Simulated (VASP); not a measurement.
Computed with PBEsol GGA, VASP's PBE PAW potentials (set 64) (plane waves; VASP).

VASP input:

KPOINTS:
```
Automatic
0
gamma
7 7 4
```

**INCAR**
```
! general
SYSTEM  =CdS
PREC    =Accurate
ENCUT   =400
LREAL   =F   ! projection in real space or not
LASPH   =T   ! aspherical one-centre terms

! electronic loop
EDIFF   =1E-7
NELM    =100
ALGO    =Normal
LMAXMIX =4   ! l cut-off of mixed one-centre charges

! smearing
ISMEAR  =0
SIGMA   =0.01   ! width (eV)

! functional
GGA     =PS

! ions
ISIF    =2   ! forces and stress, cell fixed

! output
LWAVE   =F
LCHARG  =F

! other
LCALCPOL=T
DIPOL   =0.123 0.137 0.151
```

File POSCAR:
```
CdS
1.0
  4.1244758389   0.0000000000   0.0000000000
 -2.0622379194   3.5719005204   0.0000000000
  0.0000000000   0.0000000000   6.7092152378
Cd S
2 2
Direct
  0.6666670000   0.3333330000   0.4693364497
  0.3333330000   0.6666670000  -0.0306635503
  0.6666670000   0.3333330000   0.9076635503
  0.3333330000   0.6666670000   0.4076635503
```

POTCAR, in this order: Cd S (PBE.64 set). Program: vasp_std.

Output

**OSZICAR**
```
       N       E                     dE             d eps       ncg     rms          rms(c)
DAV:   1     0.216055506230E+03    0.21606E+03   -0.15612E+04  1056   0.123E+03
DAV:   2    -0.243478295519E+01   -0.21849E+03   -0.21467E+03  1196   0.330E+02
DAV:   3    -0.141617529655E+02   -0.11727E+02   -0.11692E+02  1266   0.775E+01
DAV:   4    -0.142813131062E+02   -0.11956E+00   -0.11952E+00  1212   0.788E+00
DAV:   5    -0.142834301062E+02   -0.21170E-02   -0.21169E-02  1296   0.101E+00    0.126E+01
DAV:   6    -0.132226149180E+02    0.10608E+01   -0.26618E+00  1384   0.190E+01    0.961E+00
DAV:   7    -0.132023794323E+02    0.20235E-01   -0.98501E-01  1236   0.600E+00    0.392E+00
DAV:   8    -0.131912369015E+02    0.11143E-01   -0.17457E-01  1286   0.469E+00    0.655E-01
DAV:   9    -0.131891187672E+02    0.21181E-02   -0.28271E-02  1278   0.232E+00    0.187E-01
DAV:  10    -0.131890499088E+02    0.68858E-04   -0.15183E-03  1280   0.433E-01    0.894E-02
DAV:  11    -0.131890896715E+02   -0.39763E-04   -0.13619E-04  1224   0.902E-02    0.578E-02
DAV:  12    -0.131891514283E+02   -0.61757E-04   -0.92302E-05  1152   0.935E-02    0.279E-02
DAV:  13    -0.131891540648E+02   -0.26365E-05   -0.27867E-05  1296   0.261E-02    0.144E-02
DAV:  14    -0.131891541053E+02   -0.40481E-07   -0.22382E-06  1170   0.959E-03    0.878E-03
DAV:  15    -0.131891547824E+02   -0.67714E-06   -0.26510E-06  1206   0.105E-02    0.329E-03
DAV:  16    -0.131891547862E+02   -0.37767E-08   -0.14039E-07   792   0.439E-03
   1 F= -.13189155E+02 E0= -.13189155E+02  d E =-.501436E-34
```

OUTCAR:
```
------------------------ aborting loop because EDIFF is reached ----------------------------------------
  FORCE on cell =-STRESS in cart. coord.  units (eV):
  Direction    XX          YY          ZZ          XY          YZ          ZX
  --------------------------------------------------------------------------------------
  Total        3.2360970      3.2360964     -2.1211086      0.0000000      0.0000000      0.0000000
  in kB       52.4556492     52.4556394    -34.3821978      0.0000000      0.0000000      0.0000000
  external PRESSURE =      23.5096969 kB  Pullay stress =       0.0000000 kB
  volume of cell :       98.84
      direct lattice vectors                 reciprocal lattice vectors
     4.124475839  0.000000000  0.000000000     0.242455051  0.139981502  0.000000000
    -2.062237919  3.571900520  0.000000000     0.000000000  0.279963004  0.000000000
     0.000000000  0.000000000  6.709215238     0.000000000  0.000000000  0.149048728
 POSITION                                       TOTAL-FORCE (eV/Angst)
 -----------------------------------------------------------------------------------
      2.06224      1.19063      3.14888        -0.000000     -0.000000      0.692228
     -0.00000      2.38127      6.50349        -0.000000      0.000000      0.692228
      2.06224      1.19063      6.08971         0.000000     -0.000000     -0.692228
     -0.00000      2.38127      2.73510         0.000000      0.000000     -0.692228
 -----------------------------------------------------------------------------------
    total drift:                               -0.001261      0.000729     -0.001037
  FREE ENERGIE OF THE ION-ELECTRON SYSTEM (eV)
  ---------------------------------------------------
  free  energy   TOTEN  =       -13.1891547862 eV

  energy  without entropy=      -13.1891547862  energy(sigma->0) =      -13.18915479

            Ionic dipole moment: p[ion]=(    -8.09222   -17.61661    11.54010 ) |e| Angst

 Total electronic dipole moment: p[elc]=(    -0.00001    -0.00000    -6.21816 ) |e| Angst
```
(Selected blocks of OUTCAR.)

The structure comes from a computed database's CdS entry (P6_3mc); how it stands against other phases isn't given here. It was relaxed first.
